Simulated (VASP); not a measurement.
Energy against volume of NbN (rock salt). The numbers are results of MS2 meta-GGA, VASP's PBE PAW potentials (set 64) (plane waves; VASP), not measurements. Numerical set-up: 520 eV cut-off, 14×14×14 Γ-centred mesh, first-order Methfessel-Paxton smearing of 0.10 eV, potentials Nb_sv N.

```tsv
V (Å³/atom)	E (eV/atom)
9.986	-11.09865
10.305	-11.13331
10.623	-11.14491
10.942	-11.13688
```

Task: Fit these four points and predict the energy of the run at 11.261 Å³/atom.

Result: A cubic in V^(−2/3), the third-order Birch-Murnaghan form, passes through the four points with V0 = 10.64 Å³/atom and B0 = 326 GPa, and gives -11.1120 eV/atom there. The run gave -11.1121 eV/atom, -0.0 meV/atom from the fit; all five points give B0 = 326 GPa.

The compound is NbN in the rock salt structure, the cubic δ form, which competes with hexagonal ones. It was relaxed first.
